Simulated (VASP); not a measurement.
# IrOs (P4/mmm) in VASP: notebook

IrOs is run at these levels: r2SCAN; tasks: single point.

Program: VASP 6.6.1. These are calculated values, not measurements. Logs are shortened: lines on timing, memory, paths and dates and some standing lists are left out, and cuts for length are marked.

## Step 1: The cell of the first run

Symmetry: P4/mmm, No. 123, tetragonal system. The conventional cell has a = 2.811 Å, b = 2.811 Å, c = 3.684 Å, α = 90.00°, β = 90.00°, γ = 90.00°. Within 3.7 Å of Os (site symmetry 4/mmm) lie 8 Ir at 2.71 Å and 6 Os at 2.81 to 3.68 Å. Within 3.7 Å of Ir (site symmetry 4/mmm) lie 8 Os at 2.71 Å and 6 Ir at 2.81 to 3.68 Å.

## Step 2: Single point, r2SCAN

The input, POSCAR:

```
IrOs
1.0
    2.8109937013      0.0000000000      0.0000000000
    0.0000000000      2.8109937013      0.0000000000
    0.0000000000      0.0000000000      3.6844096014
Os Ir
1 1
Direct
    0.0000000000      0.0000000000      0.0000000000
    0.5000000000      0.5000000000      0.5000000000
```

The input, INCAR.step1:

```
SYSTEM = IrOs
ALGO = Normal ; EDIFF = 1E-5
ENCUT = 620 ; GGA = PE
GGA_COMPAT = .FALSE. ; ISMEAR = 0
LASPH = .TRUE. ; LCHARG = .FALSE.
LREAL = .FALSE. ; LWAVE = .TRUE.
NBANDS = 24 ; NELM = 120
PREC = Accurate ; SIGMA = 0.1
```

The input, INCAR.step2:

```
SYSTEM = IrOs
ALGO = Normal ; EDIFF = 1E-6
ENCUT = 620 ; GGA_COMPAT = .FALSE.
ISIF = 2 ; ISMEAR = 0
ISTART = 1 ; LASPH = .TRUE.
LCHARG = .FALSE. ; LMIXTAU = .TRUE.
LREAL = .FALSE. ; LWAVE = .FALSE.
METAGGA = R2SCAN ; NBANDS = 24
NELM = 120 ; PREC = Accurate
SIGMA = 0.1
```

The input, KPOINTS:

```
k-points
0
G
  6 6 6
  0 0 0
```

Potentials or basis: VASP PAW PBE potentials, release 64 (Os_sv_GW, Ir_sv_GW).

Command:

```
$ cat potpaw_PBE.64/Os_sv_GW/POTCAR potpaw_PBE.64/Ir_sv_GW/POTCAR > POTCAR
$ cp INCAR.step1 INCAR
$ mpirun -np 1 vasp_std > vasp.out
$ cp INCAR.step2 INCAR
$ mpirun -np 1 vasp_std > vasp.out
```

OUTCAR:

```text
SYSTEM = IrOs
   EDIFF = 1E-6
   ENCUT = 620
   ISIF = 2
   ISMEAR = 0
   ISTART = 1
   LASPH = .TRUE.
   LREAL = .FALSE.
   METAGGA = R2SCAN
   NELM = 120
   PREC = Accurate

 ion  position               nearest neighbor table
   1  0.000  0.000  0.000-   2 2.71   2 2.71   2 2.71   2 2.71   2 2.71   2 2.71   2 2.71   2 2.71

   2  0.500  0.500  0.500-   1 2.71   1 2.71   1 2.71   1 2.71   1 2.71   1 2.71   1 2.71   1 2.71

  LATTYP: Found a simple tetragonal cell.
 ALAT       =     2.8109937013
 C/A-ratio  =     1.3107142857

  Lattice vectors:

 A1 = (   2.8109937013,   0.0000000000,   0.0000000000)
 A2 = (   0.0000000000,   2.8109937013,   0.0000000000)
 A3 = (   0.0000000000,   0.0000000000,   3.6844096014)

Analysis of symmetry for initial positions (statically):
=====================================================================
 Subroutine PRICEL returns:
 Original cell was already a primitive cell.

 Routine SETGRP: Setting up the symmetry group for a
 simple tetragonal supercell.

 Subroutine GETGRP returns: Found 16 space group operations
 (whereof 16 operations were pure point group operations)
 out of a pool of 16 trial point group operations.

The static configuration has the point symmetry D_4h.

Analysis of symmetry for dynamics (positions and initial velocities):
=====================================================================
 Subroutine PRICEL returns:
 Original cell was already a primitive cell.

 Routine SETGRP: Setting up the symmetry group for a
 simple tetragonal supercell.

 Subroutine GETGRP returns: Found 16 space group operations
 (whereof 16 operations were pure point group operations)
 out of a pool of 16 trial point group operations.

The dynamic configuration has the point symmetry D_4h.

 Subroutine INISYM returns: Found 16 space group operations
 (whereof 16 operations are pure point group operations),
 and found     1 'primitive' translations

----------------------------------------------------------------------------------------

                                     Primitive cell

  volume of cell :      29.1130

  direct lattice vectors                    reciprocal lattice vectors
[... 79 lines left out ...]
   ISTART =      1    job   : 0-new  1-cont  2-samecut
   ICHARG =      0    charge: 1-file 2-atom 10-const
   ISPIN  =      1    spin polarized calculation?
   LNONCOLLINEAR =      F non collinear calculations
   LSORBIT =      F    spin-orbit coupling
   LASPH  =      T    aspherical Exc in radial PAW
   ENCUT  =  620.0 eV  45.57 Ry    6.75 a.u.   5.71  5.71  7.48*2*pi/ulx,y,z
   NELM   =    120;   NELMIN=  2; NELMDL=  0     # of ELM steps
   EDIFF  = 0.1E-05   stopping-criterion for ELM
   LREAL  =      F    real-space projection
   EDIFFG = 0.1E-04   stopping-criterion for IOM
   NSW    =      0    number of steps for IOM
   IBRION =     -1    ionic relax: 0-MD 1-quasi-New 2-CG
   NFREE  =      0    steps in history (QN), initial steepest desc. (CG)
   ISIF   =      2    stress and relaxation
   ISYM   =      2    0-nonsym 1-usesym 2-fastsym
   POTIM  = 0.5000    time-step for ionic-motion
   TEBEG  =    0.0;   TEEND  =   0.0 temperature during run
   PSTRESS=    0.0 pullay stress
   NELECT =      33.0000    total number of electrons
   NUPDOWN=      -1.0000    fix difference up-down
   EMIN   =  10.00;   EMAX   =-10.00  energy-range for DOS
   EFERMI =   0.00;   METHOD = LEGACY
   ISMEAR =     0;   SIGMA  =   0.10  broadening in eV -4-tet -1-fermi 0-gaus
   EFERMI_NEDOS =   21; number of points for ismear=-14 and -15
   IALGO  =     38    algorithm
   IMIX   =      4    mixing-type and parameters
     AMIX     =   0.40;   BMIX     =  1.00
     AMIX_MAG =   1.60;   BMIX_MAG =  1.00
  volume/ion in A,a.u.               =      14.56        98.23
  Fermi-wavevector in a.u.,A,eV,Ry     =   1.706935  3.225639 39.642293  2.913626
  Thomas-Fermi vector in A             =   2.785880
   LORBIT       =      0    0 simple, 1 ext, 2 COOP (PROOUT), +10 PAW based schemes
   METAGGA = R2SCAN    functional components
   LHFCALC =     F    Hartree Fock is set to
   AEXX    =    0.0000 exact exchange contribution
   IVDW    =     0    specifies the selected vdW correction
   LEPSILON=     F    determine dielectric tensor
   LRPA    =     F    only Hartree local field effects (RPA)
 non-spin polarized calculation
 Gauss-broadening in eV      SIGMA  =   0.10
  energy-cutoff  :      620.00
  volume of cell :       29.11
 maximum number of plane-waves:      1032
 NGX is ok and might be reduce to    24
   NGX = 11   NGY = 11   NGZ = 15

 number of electron      33.0000001 magnetization

 Free energy of the ion-electron system (eV)
  ---------------------------------------------------
  ext. energy  EPLUGINS =         0.00000000
  ---------------------------------------------------
  free energy    TOTEN  =      -106.59069222 eV

  energy without entropy =     -106.57232868  energy(sigma->0) =     -106.58151045

 E-fermi :  12.4836     XC(G=0): -15.7151

 val. band max:       12.4793279295   @ k =   0.3333   0.1667   0.1667
 cond. band min:      12.4873112120   @ k =   0.1667   0.0000   0.5000
 fundamental gap:      0.0079832825
 Fermi energy:        12.4835849277

 k-point     1 :       0.0000    0.0000    0.0000
  band No.  band energies     occupation
      1     -82.5083      2.00000
      2     -76.0918      2.00000
      3     -38.7359      2.00000
      4     -38.5834      2.00000
      5     -38.5834      2.00000
      6     -34.7930      2.00000
[... 637 lines left out ...]
     23      27.0842      0.00000
     24      27.0867      0.00000

 [... further k-points ...]

------------------------ aborting loop because EDIFF is reached ----------------------------------------

  FORCE on cell =-STRESS in cart. coord.  units (eV):
  Direction    XX          YY          ZZ          XY          YZ          ZX
  --------------------------------------------------------------------------------------
  -------------------------------------------------------------------------------------
  Total       -3.7047668     -3.7047668      1.7930763      0.0000000      0.0000000      0.0000000
  in kB     -203.8843105   -203.8843105     98.6783075      0.0000000      0.0000000      0.0000000
  external PRESSURE =    -103.0301045 kB  Pullay stress =       0.0000000 kB

 VOLUME and BASIS-vectors are now :
 -----------------------------------------------------------------------------
  energy-cutoff  :      620.00
  volume of cell :       29.11
      direct lattice vectors                 reciprocal lattice vectors
     2.810993701  0.000000000  0.000000000     0.355746084  0.000000000  0.000000000
     0.000000000  2.810993701  0.000000000     0.000000000  0.355746084  0.000000000
     0.000000000  0.000000000  3.684409601     0.000000000  0.000000000  0.271413906

 POSITION                                       TOTAL-FORCE (eV/Angst)
 -----------------------------------------------------------------------------------
      0.00000      0.00000      0.00000         0.000000      0.000000      0.000000
      1.40550      1.40550      1.84220         0.000000      0.000000      0.000000
 -----------------------------------------------------------------------------------
    total drift:                                0.000000      0.000000     -0.000000

  FREE ENERGIE OF THE ION-ELECTRON SYSTEM (eV)
  ---------------------------------------------------
  free  energy   TOTEN  =      -106.5906922189 eV

  energy  without entropy=     -106.5723286776  energy(sigma->0) =     -106.58151045
```

OSZICAR.step1:

```text
N       E                     dE             d eps       ncg     rms          rms(c)
DAV:   1     0.351797324720E+03    0.35180E+03   -0.24809E+04  1928   0.167E+03
DAV:   2    -0.140636340026E+02   -0.36586E+03   -0.35175E+03  2328   0.513E+02
DAV:   3    -0.237319817964E+02   -0.96683E+01   -0.95814E+01  2272   0.805E+01
DAV:   4    -0.237699888269E+02   -0.38007E-01   -0.37988E-01  2200   0.547E+00
DAV:   5    -0.237701437778E+02   -0.15495E-03   -0.15491E-03  2312   0.309E-01    0.999E+01
DAV:   6    -0.217386801356E+02    0.20315E+01   -0.38490E+00  2168   0.150E+01    0.513E+01
DAV:   7    -0.223744624385E+02   -0.63578E+00   -0.43806E+00  2208   0.134E+01    0.157E+01
DAV:   8    -0.214486926006E+02    0.92577E+00   -0.28269E+00  2176   0.111E+01    0.745E+00
DAV:   9    -0.214318824139E+02    0.16810E-01   -0.15569E-01  2032   0.340E+00    0.106E+00
DAV:  10    -0.214314277227E+02    0.45469E-03   -0.27485E-03  2352   0.384E-01    0.604E-01
DAV:  11    -0.214312275321E+02    0.20019E-03   -0.35747E-04  2176   0.205E-01    0.235E-01
DAV:  12    -0.214312253257E+02    0.22064E-05   -0.24699E-05  1784   0.421E-02
   1 F= -.21431225E+02 E0= -.21421524E+02  d E =-.194035E-01
```

It took 1.7 min on 1 thread of Intel Xeon Platinum 8259CL at 2.50GHz (Skylake/Cascade Lake), shared host; peak memory 0.18 GiB.

What came out:

```yaml
Free_energy: -106.5907 eV
Pressure: -10.3 GPa
Band_gap_on_the_k_mesh: zero (an odd number of electrons rules out a gap without spin polarisation)
```

Levels at points of the mesh, in eV from the Fermi level:
| k point | band 14 | band 15 | band 16 | band 17 | band 18 | band 19 |
| --- | --- | --- | --- | --- | --- | --- |
| (0.00, 0.00, 0.00) | -2.72 | -1.52 | -0.10 | 1.61 | 2.32 | 2.32 |
| (0.50, 0.00, 0.00) | -3.98 | -2.71 | -1.71 | -1.64 | -0.45 | 2.32 |
| (0.50, 0.50, 0.00) | 1.05 | 1.39 | 1.39 | 1.74 | 2.47 | 2.64 |
| (0.00, 0.00, 0.50) | -2.17 | -2.17 | -1.63 | -1.14 | -1.14 | -0.76 |
| (0.50, 0.00, 0.50) | -2.70 | -0.57 | -0.44 | 0.77 | 1.72 | 1.81 |
| (0.50, 0.50, 0.50) | -4.35 | -1.64 | -0.54 | 0.97 | 2.49 | 7.35 |

Caveat: the k points lie up to 0.37 Å⁻¹ apart, too coarse for converged energies and pressures of a metal; the PAW data sets were made with another functional, which shifts forces and pressure a little; spin-orbit coupling is left out, which moves the levels of the heavy elements.

## Step 3: Single point, r2SCAN

This run uses another cell than the first one, of 14.15 Å³/atom.

The input, POSCAR:

```
IrOs
1.0
    2.7126040424      0.0000000000      0.0000000000
    0.0000000000      2.7126040424      0.0000000000
    0.0000000000      0.0000000000      3.8455047962
Os Ir
1 1
Direct
    0.0000000000      0.0000000000      0.0000000000
    0.5000000000      0.5000000000      0.5000000000
```

The input, INCAR.step1:

```
ALGO = Normal
EDIFF = 1E-5
ENCUT = 620
GGA = PE
GGA_COMPAT = False
ISMEAR = 0
LASPH = True
LCHARG = False
LREAL = False
LWAVE = True
NBANDS = 24
NELM = 120
PREC = Accurate
SIGMA = 0.1
```

The input, INCAR.step2:

```
ALGO = Normal
EDIFF = 1E-6
ENCUT = 620
GGA_COMPAT = False
ISIF = 2
ISMEAR = 0
ISTART = 1
LASPH = True
LCHARG = False
LMIXTAU = True
LREAL = False
LWAVE = False
METAGGA = R2SCAN
NBANDS = 24
NELM = 120
PREC = Accurate
SIGMA = 0.1
```

The input, KPOINTS:

```
k-points
0
Gamma
  6 6 6
```

Potentials or basis: VASP PAW PBE potentials, release 64 (Os_sv_GW, Ir_sv_GW).

Command:

```
$ cat potpaw_PBE.64/Os_sv_GW/POTCAR potpaw_PBE.64/Ir_sv_GW/POTCAR > POTCAR
$ cp INCAR.step1 INCAR
$ mpirun -np 1 vasp_std > vasp.out
$ cp INCAR.step2 INCAR
$ mpirun -np 1 vasp_std > vasp.out
```

Run time: 72 s. Hardware: 1 thread of Intel Xeon Platinum 8488C (Sapphire Rapids), shared host; peak memory 0.19 GiB.

It converged, with:

```
Free energy            : -106.7652 eV
Pressure               : -0.8 GPa
Band gap on the k mesh : zero (an odd number of electrons rules out a gap without spin polarisation)
```

Levels at points of the mesh, in eV from the Fermi level:
| k point | band 12 | band 13 | band 14 | band 15 | band 16 | band 17 | band 18 | band 19 | band 20 | band 21 |
| --- | --- | --- | --- | --- | --- | --- | --- | --- | --- | --- |
| (0.00, 0.00, 0.00) | -3.65 | -3.65 | -3.63 | -0.86 | -0.76 | 1.72 | 1.90 | 2.37 | 2.37 | 11.83 |
| (0.50, 0.00, 0.00) | -4.74 | -4.63 | -4.20 | -2.57 | -1.68 | -1.43 | -0.28 | 3.10 | 4.36 | 12.18 |
| (0.50, 0.50, 0.00) | -7.46 | 1.19 | 1.62 | 1.88 | 1.96 | 1.96 | 2.31 | 2.31 | 3.05 | 11.58 |
| (0.00, 0.00, 0.50) | -5.59 | -3.23 | -2.48 | -1.93 | -1.93 | -0.92 | -0.92 | -0.29 | 0.96 | 18.35 |
| (0.50, 0.00, 0.50) | -3.87 | -3.75 | -3.55 | -0.62 | -0.55 | 1.24 | 1.50 | 1.85 | 2.02 | 8.31 |
| (0.50, 0.50, 0.50) | -5.02 | -4.53 | -4.53 | -1.98 | -0.98 | 1.62 | 3.05 | 8.58 | 9.80 | 9.80 |

Caveat: the k points lie up to 0.39 Å⁻¹ apart, too coarse for converged energies and pressures of a metal; the PAW data sets were made with another functional, which shifts forces and pressure a little; spin-orbit coupling is left out, which moves the levels of the heavy elements.

The gap in the log of VASP goes by the Fermi energy; the results here count the filled bands.